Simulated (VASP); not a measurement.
Here is the system:

```xyz
8
Lattice="2.7882 0.0000 0.0000 0.0000 3.9431 0.0000 0.0000 0.0000 26.3577" Properties=species:S:1:pos:R:3 pbc="T T T"
Pd     0.0000     0.0000     8.2995
Pd     1.3941     1.9716     9.6936
Pd     0.0000     0.0000    11.0877
Pd     1.3941     1.9716    12.4818
Pd     0.0000     0.0000    13.8759
Pd     1.3941     1.9716    15.2700
Pd     0.0000     0.0000    16.6641
Pd     1.3941     1.9716    18.0582
```

These are PBE GGA, VASP's PBE PAW potentials (set 64) (plane waves; VASP) values and carry that method's errors. Numerical set-up: PREC = Normal, EDIFF = 1E-5, 400 eV cut-off, 10×7×1 Γ-centred mesh, first-order Methfessel-Paxton smearing of 0.10 eV, potentials Pd.

### Question
The ions are relaxed. What does this cell relax into?

### Answer

```xyz
8
Lattice="2.7882 0.0000 0.0000 0.0000 3.9431 0.0000 0.0000 0.0000 26.3577" Properties=species:S:1:pos:R:3 pbc="T T T"
Pd     0.0000     0.0000     8.3915
Pd     1.3941     1.9716     9.6508
Pd     0.0000     0.0000    11.0980
Pd     1.3941     1.9716    12.4836
Pd     0.0000     0.0000    13.8741
Pd     1.3941     1.9716    15.2597
Pd     0.0000     0.0000    16.7069
Pd     1.3941     1.9716    17.9662
```

### Question
How much energy does the relaxation gain?

### Answer
The energy (σ→0) changes by -8.1 meV/atom, in 9 ionic steps.

The cell is a thin slab with vacuum, built from Pd (fcc): (110) face.
